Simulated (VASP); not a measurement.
Computed with PBE GGA, VASP's PBE PAW potentials (set 64) (plane waves; VASP).

Input for VASP

KPOINTS:
```
Automatic mesh
0
Gamma
1 1 1
0 0 0
```

**INCAR**
```
! general
SYSTEM   =  AlGa31As32
PREC     =  Normal
ENCUT    =  400
LREAL    =  Auto
LASPH    =  .TRUE.
ISYM     =  0
NELECT   =  259.0

! electronic loop
EDIFF    =  1E-5
NELM     =  100
NELMIN   =  4
ALGO     =  Fast
LMAXMIX  =  4

! smearing
ISMEAR   =  0
SIGMA    =  0.05

! functional
GGA      =  PE

! spin
ISPIN    =  2
MAGMOM   =  64*0.0156
NUPDOWN  =  1

! ions
IBRION   =  2
NSW      =  60
ISIF     =  2
EDIFFG   =  -0.03

! output
LWAVE    =  .FALSE.
LCHARG   =  .FALSE.
LORBIT   =  10
```

**POSCAR**
```
AlGa31As32
1.0
 11.5222104216   0.0000000000   0.0000000000
  0.0000000000  11.5222104216   0.0000000000
  0.0000000000   0.0000000000  11.5222104216
Ga As Al
31 32 1
direct
  0.5000000000   0.0000000000   0.0000000000
  0.7500000000   0.2500000000   0.0000000000
  0.7500000000   0.0000000000   0.2500000000
  0.0000000000   0.0000000000   0.0000000000
  0.2500000000   0.2500000000   0.0000000000
  0.5000000000   0.5000000000   0.0000000000
  0.7500000000   0.7500000000   0.0000000000
  0.2500000000   0.0000000000   0.2500000000
  0.5000000000   0.2500000000   0.2500000000
  0.7500000000   0.5000000000   0.2500000000
  0.5000000000   0.0000000000   0.5000000000
  0.7500000000   0.2500000000   0.5000000000
  0.7500000000   0.0000000000   0.7500000000
  0.0000000000   0.5000000000   0.0000000000
  0.2500000000   0.7500000000   0.0000000000
  0.0000000000   0.2500000000   0.2500000000
  0.2500000000   0.5000000000   0.2500000000
  0.5000000000   0.7500000000   0.2500000000
  0.0000000000   0.0000000000   0.5000000000
  0.2500000000   0.2500000000   0.5000000000
  0.7500000000   0.7500000000   0.5000000000
  0.2500000000   0.0000000000   0.7500000000
  0.5000000000   0.2500000000   0.7500000000
  0.7500000000   0.5000000000   0.7500000000
  0.0000000000   0.7500000000   0.2500000000
  0.0000000000   0.5000000000   0.5000000000
  0.2500000000   0.7500000000   0.5000000000
  0.0000000000   0.2500000000   0.7500000000
  0.2500000000   0.5000000000   0.7500000000
  0.5000000000   0.7500000000   0.7500000000
  0.0000000000   0.7500000000   0.7500000000
  0.6250000000   0.1250000000   0.1250000000
  0.8750000000   0.3750000000   0.1250000000
  0.8750000000   0.1250000000   0.3750000000
  0.1250000000   0.1250000000   0.1250000000
  0.3750000000   0.3750000000   0.1250000000
  0.6250000000   0.6250000000   0.1250000000
  0.8750000000   0.8750000000   0.1250000000
  0.3750000000   0.1250000000   0.3750000000
  0.6254130000   0.3791350000   0.3785160000
  0.8750000000   0.6250000000   0.3750000000
  0.6250000000   0.1250000000   0.6250000000
  0.8750000000   0.3750000000   0.6250000000
  0.8750000000   0.1250000000   0.8750000000
  0.1250000000   0.6250000000   0.1250000000
  0.3750000000   0.8750000000   0.1250000000
  0.1250000000   0.3750000000   0.3750000000
  0.3759360000   0.6266890000   0.3753570000
  0.6250000000   0.8750000000   0.3750000000
  0.1250000000   0.1250000000   0.6250000000
  0.3760740000   0.3791450000   0.6264650000
  0.6228940000   0.6213760000   0.6265390000
  0.8750000000   0.8750000000   0.6250000000
  0.3750000000   0.1250000000   0.8750000000
  0.6250000000   0.3750000000   0.8750000000
  0.8750000000   0.6250000000   0.8750000000
  0.1250000000   0.8750000000   0.3750000000
  0.1250000000   0.6250000000   0.6250000000
  0.3750000000   0.8750000000   0.6250000000
  0.1250000000   0.3750000000   0.8750000000
  0.3750000000   0.6250000000   0.8750000000
  0.6250000000   0.8750000000   0.8750000000
  0.1250000000   0.8750000000   0.8750000000
  0.4995300000   0.4975620000   0.5034130000
```

POTCAR, in this order: Ga As Al (PBE.64 set). Program: vasp_gam.

Output of the run:

OUTCAR:
```
 ion  position               nearest neighbor table
   1  0.500  0.000  0.000-  32 2.49  46 2.49  54 2.49  62 2.49
   2  0.750  0.250  0.000-  32 2.49  33 2.49  44 2.49  55 2.49
   3  0.750  0.000  0.250-  32 2.49  34 2.49  38 2.49  49 2.49
   4  0.000  0.000  0.000-  35 2.49  38 2.49  44 2.49  63 2.49
   5  0.250  0.250  0.000-  35 2.49  36 2.49  54 2.49  60 2.49
   6  0.500  0.500  0.000-  36 2.49  37 2.49  55 2.49  61 2.49
   7  0.750  0.750  0.000-  37 2.49  38 2.49  56 2.49  62 2.49
   8  0.250  0.000  0.250-  35 2.49  39 2.49  46 2.49  57 2.49
   9  0.500  0.250  0.250-  32 2.49  36 2.49  39 2.49  40 2.55
  10  0.750  0.500  0.250-  40 2.49  37 2.49  33 2.49  41 2.49
  11  0.500  0.000  0.500-  39 2.49  42 2.49  49 2.49  59 2.49
  12  0.750  0.250  0.500-  34 2.49  42 2.49  43 2.49  40 2.50
  13  0.750  0.000  0.750-  42 2.49  44 2.49  53 2.49  62 2.49
  14  0.000  0.500  0.000-  33 2.49  45 2.49  56 2.49  60 2.49
  15  0.250  0.750  0.000-  45 2.49  46 2.49  61 2.49  63 2.49
  16  0.000  0.250  0.250-  33 2.49  34 2.49  35 2.49  47 2.49
  17  0.250  0.500  0.250-  36 2.49  45 2.49  47 2.49  48 2.51
  18  0.500  0.750  0.250-  48 2.48  46 2.49  37 2.49  49 2.49
  19  0.000  0.000  0.500-  34 2.49  50 2.49  53 2.49  57 2.49
  20  0.250  0.250  0.500-  39 2.49  47 2.49  50 2.49  51 2.54
  21  0.750  0.750  0.500-  41 2.49  49 2.49  53 2.49  52 2.54
  22  0.250  0.000  0.750-  50 2.49  54 2.49  59 2.49  63 2.49
  23  0.500  0.250  0.750-  42 2.49  54 2.49  55 2.49  51 2.51
  24  0.750  0.500  0.750-  52 2.47  43 2.49  55 2.49  56 2.49
...
```

### OSZICAR
```
       N       E                     dE             d eps       ncg     rms          rms(c)
DAV:   1     0.157051862399E+04    0.15705E+04   -0.93829E+04   648   0.113E+03
DAV:   2    -0.588187240364E+02   -0.16293E+04   -0.15526E+04   830   0.203E+02
DAV:   3    -0.251845384592E+03   -0.19303E+03   -0.18802E+03   768   0.718E+01
DAV:   4    -0.258615754927E+03   -0.67704E+01   -0.66806E+01   752   0.137E+01
DAV:   5    -0.258780100571E+03   -0.16435E+00   -0.16358E+00   784   0.209E+00    0.212E+01
RMM:   6    -0.252725581219E+03    0.60545E+01   -0.87757E+00   648   0.409E+00    0.125E+01
RMM:   7    -0.251950595821E+03    0.77499E+00   -0.12550E+01   648   0.479E+00    0.297E+00
RMM:   8    -0.251780887999E+03    0.16971E+00   -0.12007E+00   648   0.216E+00    0.140E+00
RMM:   9    -0.251813378745E+03   -0.32491E-01   -0.20369E-01   654   0.776E-01    0.566E-01
RMM:  10    -0.251800803865E+03    0.12575E-01   -0.76623E-02   650   0.420E-01    0.207E-01
RMM:  11    -0.251804912093E+03   -0.41082E-02   -0.18940E-02   673   0.221E-01    0.176E-01
RMM:  12    -0.251803495199E+03    0.14169E-02   -0.35800E-03   653   0.101E-01    0.391E-02
RMM:  13    -0.251803569776E+03   -0.74576E-04   -0.17306E-03   672   0.560E-02    0.347E-02
RMM:  14    -0.251803577452E+03   -0.76758E-05   -0.15832E-04   665   0.244E-02    0.251E-02
RMM:  15    -0.251803557270E+03    0.20182E-04   -0.72272E-05   644   0.141E-02    0.549E-03
RMM:  16    -0.251803559287E+03   -0.20170E-05   -0.18067E-05   397   0.672E-03
   1 F= -.25180356E+03 E0= -.25178442E+03  d E =-.251804E+03  mag=     1.0000
       N       E                     dE             d eps       ncg     rms          rms(c)
DAV:   1    -0.251840854347E+03   -0.37297E-01   -0.13683E+00   736   0.207E+00    0.387E-01
RMM:   2    -0.251848076278E+03   -0.72219E-02   -0.85541E-02   648   0.509E-01    0.126E-01
RMM:   3    -0.251848977661E+03   -0.90138E-03   -0.11924E-02   659   0.200E-01    0.715E-02
RMM:   4    -0.251849036876E+03   -0.59215E-04   -0.21946E-03   664   0.841E-02    0.340E-02
RMM:   5    -0.251849082108E+03   -0.45233E-04   -0.49316E-04   697   0.393E-02    0.211E-02
RMM:   6    -0.251849087365E+03   -0.52569E-05   -0.78680E-05   531   0.169E-02
   2 F= -.25184909E+03 E0= -.25182981E+03  d E =-.455281E-01  mag=     1.0000
       N       E                     dE             d eps       ncg     rms          rms(c)
DAV:   1    -0.251852442351E+03   -0.33602E-02   -0.28802E-01   704   0.954E-01    0.181E-01
RMM:   2    -0.251853989837E+03   -0.15475E-02   -0.18418E-02   648   0.237E-01    0.585E-02
RMM:   3    -0.251854191122E+03   -0.20129E-03   -0.26256E-03   659   0.941E-02    0.326E-02
RMM:   4    -0.251854206645E+03   -0.15523E-04   -0.47131E-04   658   0.396E-02    0.164E-02
RMM:   5    -0.251854216881E+03   -0.10236E-04   -0.11119E-04   593   0.190E-02    0.103E-02
RMM:   6    -0.251854218193E+03   -0.13115E-05   -0.17828E-05   415   0.822E-03
   3 F= -.25185422E+03 E0= -.25183492E+03  d E =-.506589E-01  mag=     1.0000
       N       E                     dE             d eps       ncg     rms          rms(c)
DAV:   1    -0.251856067922E+03   -0.18510E-02   -0.79734E-02   704   0.522E-01    0.102E-01
RMM:   2    -0.251856522603E+03   -0.45468E-03   -0.55741E-03   648   0.132E-01    0.308E-02
RMM:   3    -0.251856593017E+03   -0.70414E-04   -0.83305E-04   659   0.531E-02    0.187E-02
RMM:   4    -0.251856596600E+03   -0.35831E-05   -0.13709E-04   651   0.217E-02    0.928E-03
RMM:   5    -0.251856599089E+03   -0.24886E-05   -0.30542E-05   456   0.102E-02
   4 F= -.25185660E+03 E0= -.25183728E+03  d E =-.238090E-02  mag=     1.0000
       N       E                     dE             d eps       ncg     rms          rms(c)
DAV:   1    -0.251856775950E+03   -0.17935E-03   -0.25728E-02   712   0.296E-01    0.576E-02
RMM:   2    -0.251856927599E+03   -0.15165E-03   -0.18262E-03   648   0.760E-02    0.180E-02
RMM:   3    -0.251856952363E+03   -0.24764E-04   -0.28050E-04   659   0.307E-02    0.114E-02
RMM:   4    -0.251856953646E+03   -0.12824E-05   -0.45185E-05   504   0.125E-02
   5 F= -.25185695E+03 E0= -.25183764E+03  d E =-.273545E-02  mag=     1.0000
       N       E                     dE             d eps       ncg     rms          rms(c)
DAV:   1    -0.251857437186E+03   -0.48482E-03   -0.11029E-02   688   0.200E-01    0.405E-02
RMM:   2    -0.251857492351E+03   -0.55165E-04   -0.72411E-04   648   0.500E-02    0.144E-02
RMM:   3    -0.251857503397E+03   -0.11045E-04   -0.12379E-04   637   0.207E-02    0.889E-03
RMM:   4    -0.251857503436E+03   -0.39523E-07   -0.15141E-05   399   0.795E-03
   6 F= -.25185750E+03 E0= -.25183819E+03  d E =-.549791E-03  mag=     1.0000
       N       E                     dE             d eps       ncg     rms          rms(c)
DAV:   1    -0.251857636775E+03   -0.13338E-03   -0.17214E-02   688   0.250E-01    0.505E-02
RMM:   2    -0.251857723132E+03   -0.86357E-04   -0.11420E-03   648   0.625E-02    0.178E-02
RMM:   3    -0.251857741738E+03   -0.18606E-04   -0.20266E-04   697   0.260E-02    0.114E-02
RMM:   4    -0.251857741612E+03    0.12553E-06   -0.23071E-05   420   0.988E-03
   7 F= -.25185774E+03 E0= -.25183843E+03  d E =-.787967E-03  mag=     1.0000
```

OUTCAR:
```
------------------------ aborting loop because EDIFF is reached ----------------------------------------
  FORCE on cell =-STRESS in cart. coord.  units (eV):
  Direction    XX          YY          ZZ          XY          YZ          ZX
  --------------------------------------------------------------------------------------
  Total       41.9924857     41.9759107     41.9765592      0.1668501      0.0146677      0.0250416
  in kB       43.9819782     43.9646179     43.9652971      0.1747550      0.0153626      0.0262280
  external PRESSURE =      43.9706311 kB  Pullay stress =       0.0000000 kB
  volume of cell :     1529.70
      direct lattice vectors                 reciprocal lattice vectors
    11.522210422  0.000000000  0.000000000     0.086788903  0.000000000  0.000000000
     0.000000000 11.522210422  0.000000000     0.000000000  0.086788903  0.000000000
     0.000000000  0.000000000 11.522210422     0.000000000  0.000000000  0.086788903
  FREE ENERGIE OF THE ION-ELECTRON SYSTEM (eV)
  ---------------------------------------------------
  free  energy   TOTEN  =      -251.8577416124 eV

  energy  without entropy=     -251.8191091734  energy(sigma->0) =     -251.83842539

 total charge

# of ion       s       p       d       tot
------------------------------------------
    1        1.083   1.145   0.127   2.355
    2        1.097   1.138   0.126   2.361
    3        1.097   1.137   0.126   2.359
    4        1.090   1.144   0.127   2.361
    5        1.097   1.137   0.126   2.360
    6        1.091   1.144   0.127   2.362
    7        1.097   1.138   0.126   2.360
    8        1.097   1.137   0.125   2.359
    9        1.096   1.136   0.126   2.358
   10        1.096   1.136   0.126   2.358
   11        1.091   1.143   0.127   2.361
   12        1.096   1.137   0.126   2.358
   13        1.097   1.137   0.126   2.360
   14        1.083   1.146   0.128   2.356
   15        1.097   1.138   0.126   2.361
   16        1.097   1.137   0.126   2.360
   17        1.096   1.136   0.126   2.358
   18        1.096   1.136   0.126   2.358
   19        1.083   1.144   0.127   2.354
   20        1.096   1.137   0.126   2.358
   21        1.096   1.137   0.126   2.359
   22        1.097   1.138   0.126   2.360
   23        1.096   1.137   0.126   2.359
   24        1.096   1.136   0.126   2.358
   25        1.097   1.137   0.126   2.359
   26        1.091   1.144   0.127   2.362
   27        1.096   1.137   0.126   2.359
   28        1.097   1.138   0.126   2.361
   29        1.096   1.136   0.126   2.358
   30        1.096   1.137   0.126   2.359
   31        1.097   1.138   0.126   2.361
   32        1.221   1.591   0.024   2.836
   33        1.221   1.591   0.024   2.836
   34        1.221   1.590   0.024   2.835
   35        1.223   1.591   0.024   2.838
   36        1.224   1.591   0.024   2.839
   37        1.224   1.591   0.024   2.839
   38        1.223   1.591   0.024   2.838
   39        1.224   1.590   0.024   2.838
   40        1.215   1.614   0.024   2.853
   41        1.224   1.591   0.024   2.839
   42        1.223   1.591   0.024   2.839
   43        1.224   1.591   0.024   2.839
   44        1.223   1.591   0.024   2.838
   45        1.221   1.591   0.024   2.836
   46        1.221   1.591   0.024   2.836
   47        1.224   1.591   0.024   2.839
   48        1.215   1.614   0.024   2.853
   49        1.224   1.590   0.024   2.839
   50        1.221   1.591   0.024   2.836
   51        1.215   1.613   0.024   2.852
   52        1.215   1.614   0.024   2.853
   53        1.221   1.591   0.024   2.836
   54        1.221   1.591   0.024   2.836
   55        1.224   1.591   0.024   2.839
   56        1.221   1.591   0.024   2.836
   57        1.221   1.591   0.024   2.836
   58        1.223   1.591   0.024   2.839
   59        1.224   1.591   0.024   2.839
   60        1.221   1.591   0.024   2.836
   61        1.224   1.591   0.024   2.839
   62        1.221   1.591   0.024   2.836
   63        1.223   1.591   0.024   2.838
   64        0.405   0.366   0.000   0.771
--------------------------------------------------
tot         73.412  86.662   4.687 164.761

 magnetization (x)

# of ion       s       p       d       tot
------------------------------------------
    1       -0.000   0.004   0.001   0.004
    2        0.013   0.003   0.000   0.016
    3        0.013   0.003   0.000   0.016
    4       -0.000   0.003   0.001   0.003
    5        0.013   0.003   0.000   0.016
    6       -0.000   0.003   0.001   0.003
    7        0.013   0.003   0.000   0.016
    8        0.013   0.003   0.000   0.016
    9        0.013   0.003   0.000   0.016
   10        0.013   0.003   0.000   0.016
   11       -0.000   0.003   0.001   0.003
   12        0.013   0.003   0.000   0.016
   13        0.013   0.003   0.000   0.016
   14       -0.000   0.004   0.001   0.004
   15        0.013   0.003   0.000   0.016
   16        0.013   0.003   0.000   0.016
   17        0.013   0.003   0.000   0.016
...
```
(Selected blocks of OUTCAR.)

CONTCAR:
```
AlGa31As32
   1.00000000000000
    11.5222104216000005    0.0000000000000000    0.0000000000000000
     0.0000000000000000   11.5222104216000005    0.0000000000000000
     0.0000000000000000    0.0000000000000000   11.5222104216000005
  Ga              As              Al
    31    32     1
Direct
     0.5000139718642024    0.0001121917186680    0.0001435213050316
     0.7499624888299419    0.2498702088216900    0.0000419549844564
     0.7499468013559076    0.9997635957765327    0.2500906898509808
     0.9999730169292097    0.9999648523267317    0.9999835026819864
     0.2501911680681457    0.2500865044453754    0.0003887635364589
     0.4999090403404707    0.4998992422808041    0.0001570126040027
     0.7499497641469970    0.7499830267070579    0.0001964790651316
     0.2501665531855830    0.0004121666201701    0.2501679512009799
     0.5003808081797798    0.2508554886207994    0.2508813523310924
     0.7499131032683037    0.5005440170132802    0.2503526732030655
     0.4999282103870231    0.0000447640760812    0.4999116292180966
     0.7498149136435546    0.2502981917264048    0.5003597182590009
     0.7499486997890645    0.0001887666610688    0.7499072505762442
     0.9999219980486680    0.5000244986692094    0.0002246028272644
     0.2499098693805225    0.7500563359554653    0.0000130049416112
     0.0002848268938796    0.2501286306068023    0.2501123892486686
     0.2505134085881896    0.5000916716239725    0.2504910910603707
     0.5003850048109053    0.7499581478565176    0.2502273433370753
     0.9998706831576525    0.9999779940256961    0.5000465076994409
     0.2503803671113493    0.2504709071403690    0.5001019146796302
     0.7493683540164346    0.7493305220700610    0.5003433854158450
     0.2500247569720019    0.9998018446564663    0.7499450543637396
     0.5003258448083766    0.2501026520801174    0.7500427916391029
     0.7501906380341034    0.4993257036262278    0.7503728312291275
     0.9997978896162111    0.7500137209787038    0.2500702064224943
     0.0000306630794816    0.4999424676839078    0.4998879243787602
     0.2502116413141671    0.7499470547837386    0.5002172053739183
     0.9999100777052198    0.2499401825149109    0.7499488634227182
     0.2495033938087968    0.5008036683866934    0.7505110199028373
     0.4996660444072663    0.7499502748064273    0.7501017546156912
     0.0000963249042621    0.7501058678708969    0.7499049055786485
     0.6247455893232996    0.1251661397743582    0.1252779229335686
     0.8749470654734994    0.3751265236312300    0.1250864020783659
     0.8749790056772676    0.1250813839981998    0.3751793945095417
     0.1248965905649435    0.1249168841282596    0.1248825790983447
     0.3752697162131308    0.3750906391856833    0.1252123510167880
     0.6248752299338954    0.6248926695281516    0.1248573313268874
     0.8750813363037566    0.8750915396587817    0.1248751665276850
     0.3752248883490835    0.1252944106528060    0.3751892436893190
     0.6245003701733357    0.3762685753884344    0.3762490008057690
     0.8750257751299205    0.6250631962441888    0.3753528898288709
     0.6248486596274826    0.1249580343957080    0.6248786327593722
     0.8752529625214581    0.3750224752701349    0.6249132041651021
     0.8751113649378004    0.1249076588076505    0.8750934484165857
     0.1250195337003734    0.6247954948938806    0.1250973790075617
     0.3751288035252609    0.8751015774978917    0.1250281132153238
     0.1251306660264806    0.3751255965730389    0.3751763830385816
     0.3756695695944335    0.6247251558337072    0.3757121247828552
     0.6250291305486824    0.8749421236622235    0.3753324017761970
     0.1250695864652678    0.1250458392657728    0.6248167205076205
     0.3752380310897428    0.3758493837629564    0.6251622163860678
     0.6243430591073099    0.6240985704052727    0.6250783854469735
     0.8747956359555223    0.8748929940313723    0.6247578660743784
     0.3751283818639350    0.1249995622311642    0.8750278822517917
     0.6248607987662167    0.3749426545692662    0.8753179155332605
     0.8751495321484206    0.6248608129047322    0.8751229126918217
     0.1249916296624935    0.8751313753887910    0.3751665114000571
     0.1247603312494203    0.6250452998373082    0.6247837630042005
     0.3751289039400335    0.8750906863059561    0.6249246524114155
     0.1248110526493846    0.3750254377654015    0.8752523228844022
     0.3751011786267042    0.6250299799597125    0.8753684189649703
     0.6248303565038351    0.8751299785398832    0.8750870706335850
     0.1248964785062231    0.8750971619045527    0.8750844097827498
     0.4995154591957234    0.5001020218726794    0.5007996880965184
```

The cell is charged, with a uniform compensating background. The supercell is sampled at Γ alone, which is coarse: total energies, pressure and levels can be off, energies of defects by several tenths of an eV.

The cell is a supercell with a defect, built from GaAs (zinc blende): Al_Ga, charge -3. Al has as many valence electrons as Ga, so the three extra electrons fill conduction-band states spread over the cell, not a level of the defect: this is no true charge state of Al_Ga. The pressure is that of this charged cell, where it also depends on the convention for the average potential, and isn't that of neutral GaAs with Al.
